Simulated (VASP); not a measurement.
Level of theory: PBE GGA with D3 dispersion (Becke-Johnson damping), VASP's PBE PAW potentials (set 64) (plane waves; VASP).

VASP ran on this input.

**POSCAR**
```
MoSe2 slab of MoSe2/Bi
1
    8.7045220000     0.0000000000     0.0000000000
   -4.3522610000     7.5383370000     0.0000000000
    0.0000000000     0.0000000000    18.3359400000
Mo Se
7 14
Direct
  0.2380950000   0.0476190000   0.5000000000
  0.3809520000   0.4761900000   0.5000000000
  0.5238100000   0.9047620000   0.5000000000
  0.6666670000   0.3333330000   0.5000000000
  0.8095240000   0.7619050000   0.5000000000
  0.9523810000   0.1904760000   0.5000000000
  0.0952380000   0.6190480000   0.5000000000
  0.1904760000   0.2380950000   0.5911513681
  0.1904760000   0.2380950000   0.4088486319
  0.3333330000   0.6666670000   0.5911513681
  0.3333330000   0.6666670000   0.4088486319
  0.4761900000   0.0952380000   0.5911513681
  0.4761900000   0.0952380000   0.4088486319
  0.6190480000   0.5238100000   0.5911513681
  0.6190480000   0.5238100000   0.4088486319
  0.7619050000   0.9523810000   0.5911513681
  0.7619050000   0.9523810000   0.4088486319
  0.9047620000   0.3809520000   0.5911513681
  0.9047620000   0.3809520000   0.4088486319
  0.0476190000   0.8095240000   0.5911513681
  0.0476190000   0.8095240000   0.4088486319
```

INCAR:
```
SYSTEM = MoSe2 slab of MoSe2/Bi
PREC = Normal
ENCUT = 350
EDIFF = 1E-6
NELM = 100
ALGO = Normal
LREAL = Auto
LASPH = .TRUE.
ISMEAR = 0
SIGMA = 0.05
GGA = PE
IVDW = 12
LMAXMIX = 4
LWAVE = .FALSE.
LCHARG = .FALSE.
NELMIN = 4
LDIPOL = .TRUE.
IDIPOL = 3
DIPOL = 0.5 0.5 0.5
SYMPREC = 1E-4
LVHAR = .TRUE.
LORBIT = 11
```

KPOINTS:
```
Regular mesh
0
G
3 3 1
```

POTCAR, in this order: Mo Se (PBE.64 set). Program: vasp_std. Read from the step before: WAVECAR.

The resulting files:

File OSZICAR:
```
       N       E                     dE             d eps       ncg     rms          rms(c)
DAV:   1    -0.139756381459E+03   -0.13976E+03   -0.42187E-05   537   0.161E-02    0.126E-02
DAV:   2    -0.139756377847E+03    0.36116E-05   -0.61675E-05   585   0.209E-02    0.101E-02
DAV:   3    -0.139756376216E+03    0.16314E-05   -0.82170E-06   508   0.796E-03    0.197E-03
DAV:   4    -0.139756376092E+03    0.12351E-06   -0.12131E-06   291   0.324E-03
   1 F= -.14703607E+03 E0= -.14703607E+03  d E =-.329202E-15
```

### OUTCAR
```
------------------------ aborting loop because EDIFF is reached ----------------------------------------
 Edisp (eV)   -7.27970
  FORCE on cell =-STRESS in cart. coord.  units (eV):
  Direction    XX          YY          ZZ          XY          YZ          ZX
  --------------------------------------------------------------------------------------
  Total      -2.02445    -2.02445    -0.34555     0.00000    -0.00000     0.00000
  in kB      -2.69584    -2.69584    -0.46015     0.00000    -0.00000     0.00000
  external pressure =       -1.95 kB  Pullay stress =        0.00 kB
  volume of cell :     1203.16
      direct lattice vectors                 reciprocal lattice vectors
     8.704522000  0.000000000  0.000000000     0.114882816  0.066327626  0.000000000
    -4.352261000  7.538337000  0.000000000     0.000000000  0.132655253  0.000000000
     0.000000000  0.000000000 18.335940000     0.000000000  0.000000000  0.054537700
 POSITION                                       TOTAL-FORCE (eV/Angst)
 -----------------------------------------------------------------------------------
      1.86525      0.35897      9.16797        -0.000000      0.000000     -0.000000
      1.24350      3.58968      9.16797        -0.000000      0.000000     -0.000000
      0.62176      6.82040      9.16797        -0.000000      0.000000     -0.000000
      4.35227      2.51278      9.16797        -0.000000      0.000000     -0.000000
      3.73051      5.74350      9.16797        -0.000000      0.000000     -0.000000
      7.46102      1.43587      9.16797        -0.000000      0.000000     -0.000000
     -1.86526      4.66659      9.16797        -0.000000      0.000000     -0.000000
      0.62175      1.79484     10.83932        -0.000000     -0.000000      0.014071
      0.62175      1.79484      7.49662         0.000000     -0.000000     -0.014071
     -0.00000      5.02556     10.83932         0.000000      0.000000      0.014071
     -0.00000      5.02556      7.49662         0.000000      0.000000     -0.014071
      3.73051      0.71794     10.83932        -0.000000     -0.000000      0.014071
      3.73051      0.71794      7.49662         0.000000      0.000000     -0.014071
      3.10876      3.94866     10.83932         0.000000     -0.000000      0.014071
      3.10876      3.94866      7.49662        -0.000000      0.000000     -0.014071
      2.48701      7.17937     10.83932        -0.000000     -0.000000      0.014071
      2.48701      7.17937      7.49662         0.000000     -0.000000     -0.014071
      6.21752      2.87174     10.83932         0.000000     -0.000000      0.014071
      6.21752      2.87174      7.49662         0.000000     -0.000000     -0.014071
     -3.10876      6.10246     10.83932         0.000000     -0.000000      0.014071
     -3.10876      6.10246      7.49662         0.000000     -0.000000     -0.014071
 -----------------------------------------------------------------------------------
    total drift:                                0.003087     -0.001663     -0.000003
  FREE ENERGIE OF THE ION-ELECTRON SYSTEM (eV)
  ---------------------------------------------------
  free  energy   TOTEN  =      -147.0360717531 eV

  energy  without entropy=     -147.0360717531  energy(sigma->0) =     -147.03607175

 total charge

# of ion       s       p       d       tot
------------------------------------------
    1        0.390   0.527   4.381   5.298
    2        0.390   0.527   4.381   5.298
    3        0.390   0.527   4.381   5.298
    4        0.390   0.527   4.381   5.298
    5        0.390   0.527   4.381   5.298
    6        0.390   0.527   4.381   5.298
    7        0.390   0.527   4.381   5.298
    8        1.479   2.325   0.061   3.865
    9        1.479   2.325   0.061   3.865
   10        1.479   2.325   0.061   3.865
   11        1.479   2.325   0.061   3.865
   12        1.479   2.325   0.061   3.865
   13        1.479   2.325   0.061   3.865
   14        1.479   2.325   0.061   3.865
   15        1.479   2.325   0.061   3.865
   16        1.479   2.325   0.061   3.865
   17        1.479   2.325   0.061   3.865
   18        1.479   2.325   0.061   3.865
   19        1.479   2.325   0.061   3.865
   20        1.479   2.325   0.061   3.865
   21        1.479   2.325   0.061   3.865
--------------------------------------------------
tot         23.429  36.240  31.523  91.192
```
(Selected blocks of OUTCAR.)

The cell is a thin slab with vacuum, built from MoSe2 (2H layered).
